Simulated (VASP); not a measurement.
# FeAs (rocksalt type) (Fm-3m) in VASP: notebook

Runs on FeAs (rocksalt type). Level: r2SCAN. Tasks: single point.

Program: VASP 6.6.1. These are calculated values, not measurements. Logs are shortened: lines on timing, memory, paths and dates and some standing lists are left out, and cuts for length are marked.

**1. The cell of the first run**

Symmetry: Fm-3m, No. 225, cubic system. Conventional cell: a = 5.054 Å, b = 5.054 Å, c = 5.054 Å, α = 90.00°, β = 90.00°, γ = 90.00°. Within 3.3 Å of Fe (site symmetry m-3m) lie 6 As at 2.53 Å. Within 3.3 Å of As (site symmetry m-3m) lie 6 Fe at 2.53 Å.

**2. Single point, r2SCAN, collinear spin, ferromagnetic start (16.13 Å³/atom)**

POSCAR reads:

```
FeAs
1.0
    0.0000000000      2.5268169800      2.5268169800
    2.5268169800      0.0000000000      2.5268169800
    2.5268169800      2.5268169800      0.0000000000
Fe As
1 1
Direct
    0.0000000000      0.0000000000      0.0000000000
    0.5000000000      0.5000000000      0.5000000000
```

INCAR.step1 reads:

```
SYSTEM = FeAs
PREC = Accurate
ENCUT = 520
ISMEAR = -1
SIGMA = 0.05
LREAL = .False.
LASPH = .True.
NELM = 150
ISPIN = 2
MAGMOM = 2.5 0
LMAXMIX = 4
NBANDS = 18
GGA = PE
ALGO = Normal
EDIFF = 1E-4
LWAVE = .True.
LCHARG = .False.
```

INCAR.step2 reads:

```
SYSTEM = FeAs
PREC = Accurate
ENCUT = 520
EDIFF = 1E-6
ISMEAR = -1
SIGMA = 0.05
LREAL = .False.
LASPH = .True.
NELM = 150
ALGO = Normal
ISIF = 2
LWAVE = .False.
LCHARG = .True.
ISPIN = 2
MAGMOM = 2.5 0
LORBIT = 11
LMAXMIX = 4
METAGGA = R2SCAN
LMIXTAU = .True.
LELF = .True.
LVHAR = .True.
NBANDS = 18
ISTART = 1
```

KPOINTS reads:

```
regular mesh
0
Gamma
  15 15 15
  0 0 0
```

Potentials or basis: VASP PAW PBE potentials, release 64 (Fe, As).

Started as:

```sh
cat potpaw_PBE.64/Fe/POTCAR potpaw_PBE.64/As/POTCAR > POTCAR
cp INCAR.step1 INCAR
mpirun -np 1 vasp_std > vasp.out
cp INCAR.step2 INCAR
mpirun -np 1 vasp_std > vasp.out
```

OUTCAR:

```text
SYSTEM = FeAs
   PREC = Accurate
   ENCUT = 520
   EDIFF = 1E-6
   ISMEAR = -1
   LREAL = .False.
   LASPH = .True.
   NELM = 150
   ISIF = 2
   ISPIN = 2
   LORBIT = 11
   METAGGA = R2SCAN
   ISTART = 1

 ion  position               nearest neighbor table
   1  0.000  0.000  0.000-   2 2.53   2 2.53   2 2.53   2 2.53   2 2.53   2 2.53
   2  0.500  0.500  0.500-   1 2.53   1 2.53   1 2.53   1 2.53   1 2.53   1 2.53

  LATTYP: Found a face centered cubic cell.
 ALAT       =     5.0536339600

  Lattice vectors:

 A1 = (   0.0000000000,   2.5268169800,   2.5268169800)
 A2 = (   2.5268169800,   0.0000000000,   2.5268169800)
 A3 = (   2.5268169800,   2.5268169800,   0.0000000000)

Analysis of symmetry for initial positions (statically):
=====================================================================
 Subroutine PRICEL returns:
 Original cell was already a primitive cell.

 Routine SETGRP: Setting up the symmetry group for a
 face centered cubic supercell.

 Subroutine GETGRP returns: Found 48 space group operations
 (whereof 48 operations were pure point group operations)
 out of a pool of 48 trial point group operations.

The static configuration has the point symmetry O_h .

Analysis of symmetry for dynamics (positions and initial velocities):
=====================================================================
 Subroutine PRICEL returns:
 Original cell was already a primitive cell.

 Routine SETGRP: Setting up the symmetry group for a
 face centered cubic supercell.

 Subroutine GETGRP returns: Found 48 space group operations
 (whereof 48 operations were pure point group operations)
 out of a pool of 48 trial point group operations.

The dynamic configuration has the point symmetry O_h .

Analysis of structural, dynamic, and magnetic symmetry:
=====================================================================
 Subroutine PRICEL returns:
 Original cell was already a primitive cell.

 Routine SETGRP: Setting up the symmetry group for a
 face centered cubic supercell.

 Subroutine GETGRP returns: Found 48 space group operations
 (whereof 48 operations were pure point group operations)
 out of a pool of 48 trial point group operations.

The overall configuration has the point symmetry O_h .

 Subroutine INISYM returns: Found 48 space group operations
 (whereof 48 operations are pure point group operations),
 and found     1 'primitive' translations

----------------------------------------------------------------------------------------

                                     Primitive cell
[... 107 lines left out ...]
   EFERMI_NEDOS =   21; number of points for ismear=-14 and -15
   IALGO  =     38    algorithm
   IMIX   =      4    mixing-type and parameters
     AMIX     =   0.40;   BMIX     =  1.00
     AMIX_MAG =   1.60;   BMIX_MAG =  1.00
  volume/ion in A,a.u.               =      16.13       108.87
  Fermi-wavevector in a.u.,A,eV,Ry     =   1.209128  2.284920 19.891578  1.461990
  Thomas-Fermi vector in A             =   2.344715
   LORBIT       =     11    0 simple, 1 ext, 2 COOP (PROOUT), +10 PAW based schemes
   METAGGA = R2SCAN    functional components
   LHFCALC =     F    Hartree Fock is set to
   AEXX    =    0.0000 exact exchange contribution
   IVDW    =     0    specifies the selected vdW correction
   LEPSILON=     F    determine dielectric tensor
   LRPA    =     F    only Hartree local field effects (RPA)
 spin polarized calculation
  energy-cutoff  :      520.00
  volume of cell :       32.27
 maximum number of plane-waves:       893
   NGX = 13   NGY = 13   NGZ = 13

 number of electron      13.0000004 magnetization       3.1386015

 Free energy of the ion-electron system (eV)
  ---------------------------------------------------
  ext. energy  EPLUGINS =         0.00000000
  ---------------------------------------------------
  free energy    TOTEN  =       -28.61672157 eV

  energy without entropy =      -28.59651383  energy(sigma->0) =      -28.60661770

 E-fermi :   5.9945     XC(G=0): -11.8837

 val. band max:        5.9906003163   @ k =   0.4000   0.2000   0.0000
 cond. band min:       5.9955548387   @ k =  -0.3333   0.4000   0.1333
 fundamental gap:      0.0049545225
 Fermi energy:         5.9944887349

 spin component 1

 k-point     1 :       0.0000    0.0000    0.0000
  band No.  band energies     occupation
      1      -8.1934      1.00000
      2       1.6407      1.00000
      3       1.6408      1.00000
      4       1.6408      1.00000
      5       1.9563      1.00000
      6       1.9563      1.00000
[... 493 lines left out ...]
     17      21.6131      0.00000
     18      22.1854      0.00000

 [... further k-points ...]

 spin component 2

 k-point     1 :       0.0000    0.0000    0.0000
  band No.  band energies     occupation
      1      -8.1812      1.00000
      2       5.1556      1.00000
      3       5.1557      1.00000
      4       5.4761      0.99997
      5       5.4762      0.99997
      6       5.4762      0.99997
[... 493 lines left out ...]
     17      22.4730      0.00000
     18      23.2711      0.00000

 [... further k-points ...]
[... 5 lines left out ...]
  --------------------------------------------------------------------------------------
  -------------------------------------------------------------------------------------
  Total       -0.0803292     -0.0803292     -0.0803292     -0.0000000      0.0000000     -0.0000000
  in kB       -3.9887109     -3.9887109     -3.9887109     -0.0000000      0.0000000     -0.0000000
  external PRESSURE =      -3.9887109 kB  Pullay stress =       0.0000000 kB

 VOLUME and BASIS-vectors are now :
 -----------------------------------------------------------------------------
  energy-cutoff  :      520.00
  volume of cell :       32.27
      direct lattice vectors                 reciprocal lattice vectors
     0.000000000  2.526816980  2.526816980    -0.197877410  0.197877410  0.197877410
     2.526816980  0.000000000  2.526816980     0.197877410 -0.197877410  0.197877410
     2.526816980  2.526816980  0.000000000     0.197877410  0.197877410 -0.197877410

 POSITION                                       TOTAL-FORCE (eV/Angst)
 -----------------------------------------------------------------------------------
      0.00000      0.00000      0.00000         0.000000     -0.000000      0.000000
      2.52682      2.52682      2.52682        -0.000000      0.000000     -0.000000
 -----------------------------------------------------------------------------------
    total drift:                               -0.000000      0.000000      0.000000

  FREE ENERGIE OF THE ION-ELECTRON SYSTEM (eV)
  ---------------------------------------------------
  free  energy   TOTEN  =       -28.6167215678 eV

  energy  without entropy=      -28.5965138292  energy(sigma->0) =      -28.60661770

 total charge

# of ion       s       p       d       tot
------------------------------------------
    1        0.385   0.410   6.125   6.920
    2        1.234   1.569   0.058   2.861
--------------------------------------------------
tot          1.619   1.979   6.183   9.780

 magnetization (x)

# of ion       s       p       d       tot
------------------------------------------
    1        0.084   0.055   2.977   3.116
    2        0.031  -0.043   0.001  -0.011
--------------------------------------------------
tot          0.114   0.012   2.979   3.105
```

OUTCAR.step1:

```text
SYSTEM = FeAs
   PREC = Accurate
   ENCUT = 520
   ISMEAR = -1
   LREAL = .False.
   LASPH = .True.
[... 1249 lines left out ...]
      0.00000      0.00000      0.00000         0.000000     -0.000000     -0.000000
      2.52682      2.52682      2.52682        -0.000000      0.000000      0.000000
 -----------------------------------------------------------------------------------
    total drift:                               -0.000000      0.000000      0.000000

  FREE ENERGIE OF THE ION-ELECTRON SYSTEM (eV)
  ---------------------------------------------------
  free  energy   TOTEN  =       -12.4792696089 eV

  energy  without entropy=      -12.4512969411  energy(sigma->0) =      -12.46528328
```

OSZICAR.step1:

```text
N       E                     dE             d eps       ncg     rms          rms(c)
DAV:   1     0.523326599748E+02    0.52333E+02   -0.53875E+03  8880   0.702E+02
DAV:   2    -0.105580010488E+02   -0.62891E+02   -0.54630E+02  9024   0.154E+02
DAV:   3    -0.140023371359E+02   -0.34443E+01   -0.33239E+01 10680   0.399E+01
DAV:   4    -0.140377893117E+02   -0.35452E-01   -0.35401E-01 10064   0.361E+00
DAV:   5    -0.140380567834E+02   -0.26747E-03   -0.26746E-03 10156   0.350E-01    0.131E+01
DAV:   6    -0.170393435125E+02   -0.30013E+01   -0.30872E+01  9400   0.684E+01    0.277E+01
DAV:   7    -0.124885276127E+02    0.45508E+01   -0.25099E+01 10684   0.503E+01    0.393E+00
DAV:   8    -0.124878230387E+02    0.70457E-03   -0.18860E-01 10248   0.362E+00    0.184E+00
DAV:   9    -0.124806422393E+02    0.71808E-02   -0.27259E-02 12008   0.204E+00    0.714E-01
DAV:  10    -0.124792077707E+02    0.14345E-02   -0.75370E-03 12810   0.963E-01    0.188E-01
DAV:  11    -0.124792696089E+02   -0.61838E-04   -0.80872E-04  9118   0.269E-01
   1 F= -.12479270E+02 E0= -.12465283E+02  d E =-.279727E-01  mag=     2.5630
```

It took 7.5 min on 1 thread of Intel Xeon Platinum 8375C at 2.90GHz (Ice Lake), shared host; peak memory 0.26 GiB.

What came out:

```
Free energy                                           : -28.6167 eV
Pressure                                              : -0.4 GPa
Net moment                                            : 3.14 μB per cell
Site moments                                          : Fe +3.12; As -0.01 μB
Valence electrons inside the program's atomic spheres : Fe 6.92; As 2.86
```

Levels at points of the mesh, in eV from the Fermi level:
Spin up:
| k point | band 6 | band 7 | band 8 | band 9 | band 10 | band 11 |
| --- | --- | --- | --- | --- | --- | --- |
| (0.00, 0.00, 0.00) | -4.04 | 0.93 | 0.93 | 0.93 | 6.04 | 9.88 |
Spin down:
```
           k point  band 2  band 3  band 4  band 5  band 6  band 7  band 8  band 9
(0.00, 0.00, 0.00)   -0.84   -0.84   -0.52   -0.52   -0.52    0.97    0.97    0.97
```

Caveat: the PAW data sets were made with another functional, which shifts forces and pressure a little; a cell with one magnetic atom can't hold antiferromagnetic order, which such compounds often take.

**3. Single point, r2SCAN, collinear spin, ferromagnetic start (12.10 Å³/atom)**

This run uses another cell than the first one, of 12.10 Å³/atom.

POSCAR reads:

```
FeAs
1.0
    0.0000000000      2.2957655843      2.2957655843
    2.2957655843      0.0000000000      2.2957655843
    2.2957655843      2.2957655843      0.0000000000
Fe As
1 1
Direct
    0.0000000000      0.0000000000      0.0000000000
    0.5000000000      0.5000000000      0.5000000000
```

INCAR.step1 reads:

```
SYSTEM = FeAs
PREC = Accurate ; ENCUT = 520
ISMEAR = -1 ; SIGMA = 0.05
LREAL = .False. ; LASPH = .True.
NELM = 150 ; ISPIN = 2
MAGMOM = 2.5 0 ; LMAXMIX = 4
NBANDS = 18 ; GGA = PE
ALGO = Normal ; EDIFF = 1E-4
LWAVE = .True. ; LCHARG = .False.
```

INCAR.step2 reads:

```
SYSTEM = FeAs
PREC = Accurate ; ENCUT = 520
EDIFF = 1E-6 ; ISMEAR = -1
SIGMA = 0.05 ; LREAL = .False.
LASPH = .True. ; NELM = 150
ALGO = Normal ; ISIF = 2
LWAVE = .False. ; LCHARG = .False.
ISPIN = 2 ; MAGMOM = 2.5 0
LORBIT = 11 ; LMAXMIX = 4
METAGGA = R2SCAN ; LMIXTAU = .True.
NBANDS = 18 ; ISTART = 1
```

KPOINTS is that of step 2.

Potentials or basis: VASP PAW PBE potentials, release 64 (Fe, As).

Started as:

```sh
cat potpaw_PBE.64/Fe/POTCAR potpaw_PBE.64/As/POTCAR > POTCAR
cp INCAR.step1 INCAR
mpirun -np 1 vasp_std > vasp.out
cp INCAR.step2 INCAR
mpirun -np 1 vasp_std > vasp.out
```

It took 49 min on 1 thread of Oxide Virtual Turin-like, shared host; peak memory 0.2 GiB.

It converged, with:

- Free energy: -27.7270 eV
- Pressure: 36.1 GPa
- Net moment: 1.21 μB per cell
- Site moments: Fe +1.26; As -0.01 μB
- Valence electrons inside the program's atomic spheres: Fe 7.70; As 3.05

Levels at points of the mesh, in eV from the Fermi level:
Spin up:
```
           k point  band 5  band 6  band 7  band 8  band 9  band 10
(0.00, 0.00, 0.00)   -2.32   -2.32    2.01    2.01    2.01    11.19
```
Spin down:
```tsv
k point	band 4	band 5	band 6	band 7	band 8	band 9
(0.00, 0.00, 0.00)	-1.53	-1.47	-1.47	2.07	2.07	2.07
```

Caveat: the cell stands under pressure; the PAW data sets were made with another functional, which shifts forces and pressure a little; a cell with one magnetic atom can't hold antiferromagnetic order, which such compounds often take.

**4. Single point, r2SCAN, collinear spin, ferromagnetic start (13.71 Å³/atom)**

This run uses another cell than the first one, of 13.71 Å³/atom.

POSCAR reads:

```
FeAs
1.0
    0.0000000000      2.3935734663      2.3935734663
    2.3935734663      0.0000000000      2.3935734663
    2.3935734663      2.3935734663      0.0000000000
Fe As
1 1
Direct
    0.0000000000      0.0000000000      0.0000000000
    0.5000000000      0.5000000000      0.5000000000
```

INCAR.step1 reads:

```
ALGO = Normal
EDIFF = 1E-4
ENCUT = 520
GGA = PE
ISMEAR = -1
ISPIN = 2
LASPH = True
LCHARG = False
LMAXMIX = 4
LREAL = False
LWAVE = True
MAGMOM = 2.5 0
NBANDS = 18
NELM = 150
PREC = Accurate
SIGMA = 0.05
```

INCAR.step2 reads:

```
ALGO = Normal
EDIFF = 1E-7
ENCUT = 520
ISIF = 2
ISMEAR = -1
ISPIN = 2
ISTART = 1
LASPH = True
LCHARG = False
LMAXMIX = 4
LMIXTAU = True
LORBIT = 11
LREAL = False
LWAVE = False
MAGMOM = 2.5 0
METAGGA = R2SCAN
NBANDS = 18
NELM = 150
PREC = Accurate
SIGMA = 0.05
```

KPOINTS reads:

```
k-points
0
Gamma
  15 15 15
```

Started as:

```sh
cat potpaw_PBE.64/Fe/POTCAR potpaw_PBE.64/As/POTCAR > POTCAR
cp INCAR.step1 INCAR
mpirun -np 1 vasp_std > vasp.out
cp INCAR.step2 INCAR
mpirun -np 1 vasp_std > vasp.out
```

It took 14 min on 1 thread of Oxide Virtual Turin-like, shared host; peak memory 0.22 GiB.

Results (log left out):

* Free energy: -28.3568 eV
* Pressure: 20.4 GPa
* Net moment: 2.65 μB per cell
* Site moments: Fe +2.67; As -0.02 μB
* Valence electrons inside the program's atomic spheres: Fe 7.29; As 2.98

Levels at points of the mesh, in eV from the Fermi level:
Spin up:
```tsv
k point	band 5	band 6	band 7	band 8	band 9	band 10	band 11	band 12
(0.00, 0.00, 0.00)	-3.70	-3.70	1.41	1.41	1.41	8.60	10.82	10.82
```
Spin down:
```csv
k point,band 2,band 3,band 4,band 5,band 6,band 7,band 8,band 9
"(0.00, 0.00, 0.00)",-1.03,-1.03,-0.94,-0.94,-0.94,1.46,1.46,1.46
```

Caveat: the cell stands under pressure; the PAW data sets were made with another functional, which shifts forces and pressure a little; a cell with one magnetic atom can't hold antiferromagnetic order, which such compounds often take.

**5. Single point, r2SCAN, collinear spin, ferromagnetic start (15.33 Å³/atom)**

This run uses another cell than the first one, of 15.33 Å³/atom.

POSCAR reads:

```
FeAs
1.0
    0.0000000000      2.4839812983      2.4839812983
    2.4839812983      0.0000000000      2.4839812983
    2.4839812983      2.4839812983      0.0000000000
Fe As
1 1
Direct
    0.0000000000      0.0000000000      0.0000000000
    0.5000000000      0.5000000000      0.5000000000
```

INCAR.step1 reads:

```
SYSTEM = FeAs
ALGO = Normal ; EDIFF = 1E-4
ENCUT = 520 ; GGA = PE
ISMEAR = -1 ; ISPIN = 2
LASPH = .True. ; LCHARG = .False.
LMAXMIX = 4 ; LREAL = .False.
LWAVE = .True. ; MAGMOM = 2.5 0
NBANDS = 18 ; NELM = 150
PREC = Accurate ; SIGMA = 0.05
```

INCAR.step2 reads:

```
SYSTEM = FeAs
ALGO = Normal ; EDIFF = 1E-7
ENCUT = 520 ; ISIF = 2
ISMEAR = -1 ; ISPIN = 2
ISTART = 1 ; LASPH = .True.
LCHARG = .False. ; LMAXMIX = 4
LMIXTAU = .True. ; LORBIT = 11
LREAL = .False. ; LWAVE = .False.
MAGMOM = 2.5 0 ; METAGGA = R2SCAN
NBANDS = 18 ; NELM = 150
PREC = Accurate ; SIGMA = 0.05
```

KPOINTS reads:

```
k-points
0
Gamma
  15 15 15
  0 0 0
```

Started as:

```sh
cat potpaw_PBE.64/Fe/POTCAR potpaw_PBE.64/As/POTCAR > POTCAR
cp INCAR.step1 INCAR
mpirun -np 1 vasp_std > vasp.out
cp INCAR.step2 INCAR
mpirun -np 1 vasp_std > vasp.out
```

Run time: 14 min. Hardware: 1 thread of Oxide Virtual Turin-like, shared host; peak memory 0.23 GiB.

Results (log left out):

- Free energy: -28.5958 eV
- Pressure: 4.8 GPa
- Band gap on the k mesh: zero (filled and empty bands overlap)
- Net moment: 2.99 μB per cell
- Site moments: Fe +2.99; As -0.02 μB
- Valence electrons inside the program's atomic spheres: Fe 7.02; As 2.89

Levels at points of the mesh, in eV from the Fermi level:
Spin up:
```csv
k point,band 6,band 7,band 8,band 9,band 10,band 11
"(0.00, 0.00, 0.00)",-3.94,1.06,1.06,1.06,6.79,10.14
```
Spin down:
| k point | band 3 | band 4 | band 5 | band 6 | band 7 | band 8 |
| --- | --- | --- | --- | --- | --- | --- |
| (0.00, 0.00, 0.00) | -0.89 | -0.65 | -0.65 | -0.65 | 1.10 | 1.10 |

Caveat: the cell stands under pressure; the PAW data sets were made with another functional, which shifts forces and pressure a little; a cell with one magnetic atom can't hold antiferromagnetic order, which such compounds often take.

**6. Single point, r2SCAN, collinear spin, ferromagnetic start**

POSCAR reads:

```
FeAs
1.0
    0.0000000000      2.5268169799      2.5268169799
    2.5268169799      0.0000000000      2.5268169799
    2.5268169799      2.5268169799      0.0000000000
Fe As
1 1
Direct
    0.0000000000      0.0000000000      0.0000000000
    0.5000000000      0.5000000000      0.5000000000
```

INCAR.step1 reads:

```
  PREC = Accurate
  ENCUT = 520
  ISMEAR = -1
  SIGMA = 0.05
  LREAL = F
  LASPH = T
  NELM = 150
  ISPIN = 2
  MAGMOM = 2.5 0
  LMAXMIX = 4
  NBANDS = 18
  GGA = PE
  ALGO = Normal
  EDIFF = 1E-4
  LWAVE = T
  LCHARG = F
```

INCAR.step2 reads:

```
  PREC = Accurate
  ENCUT = 520
  EDIFF = 1E-6
  ISMEAR = -1
  SIGMA = 0.05
  LREAL = F
  LASPH = T
  NELM = 150
  ALGO = Normal
  ISIF = 2
  LWAVE = F
  LCHARG = T
  ISPIN = 2
  MAGMOM = 2.5 0
  LORBIT = 11
  LMAXMIX = 4
  METAGGA = R2SCAN
  LMIXTAU = T
  LELF = T
  LVHAR = T
  NBANDS = 18
  ISTART = 1
```

KPOINTS reads:

```
regular mesh
0
Gamma
  15 15 15
```

Potentials or basis: VASP PAW PBE potentials, release 64 (Fe, As).

Started as:

```sh
cat potpaw_PBE.64/Fe/POTCAR potpaw_PBE.64/As/POTCAR > POTCAR
cp INCAR.step1 INCAR
mpirun -np 1 vasp_std > vasp.out
cp INCAR.step2 INCAR
mpirun -np 1 vasp_std > vasp.out
```

Run time: 15 min. Hardware: 1 thread of Oxide Virtual Turin-like, shared host; peak memory 0.23 GiB.

It converged, with:

* Free energy: -28.6167 eV
* Pressure: -0.4 GPa
* Net moment: 3.14 μB per cell
* Site moments: Fe +3.12; As -0.01 μB
* Valence electrons inside the program's atomic spheres: Fe 6.92; As 2.86

Levels at points of the mesh, in eV from the Fermi level:
Spin up:
```
           k point  band 4  band 5  band 6  band 7  band 8  band 9  band 10  band 11  band 12  band 13
(0.00, 0.00, 0.00)   -4.35   -4.04   -4.04    0.93    0.93    0.93     6.04     9.88     9.88     9.88
```
Spin down:
```tsv
k point	band 2	band 3	band 4	band 5	band 6	band 7	band 8	band 9
(0.00, 0.00, 0.00)	-0.84	-0.84	-0.52	-0.52	-0.52	0.97	0.97	0.97
```

Caveat: the PAW data sets were made with another functional, which shifts forces and pressure a little; a cell with one magnetic atom can't hold antiferromagnetic order, which such compounds often take.

**7. Summary**

| cell | gap on the mesh (eV) | pressure (GPa) | moment (μB) |
| --- | --- | --- | --- |
| a = 3.573 Å, angles 60.0°, 2 atoms | none | -0.4 | 3.14 |
| a = 3.247 Å, angles 60.0°, 2 atoms | none | 36.1 | 1.21 |
| a = 3.385 Å, angles 60.0°, 2 atoms | none | 20.4 | 2.65 |
| a = 3.513 Å, angles 60.0°, 2 atoms | none | 4.8 | 2.99 |

Alike in all rows: task single point; level r2SCAN; potentials or basis VASP PAW PBE potentials, release 64 (Fe, As); spin collinear, ferromagnetic start; k mesh 15 × 15 × 15; cutoff (eV) 520; smearing fermi-dirac 0.05 eV.

Caveats: the PAW data sets were made with another functional, which shifts forces and pressure a little; a cell with one magnetic atom can't hold antiferromagnetic order, which such compounds often take; the cell stands under pressure (at least some runs).

Total energies depend on the potentials used, so only differences within one code and one set of settings carry meaning.
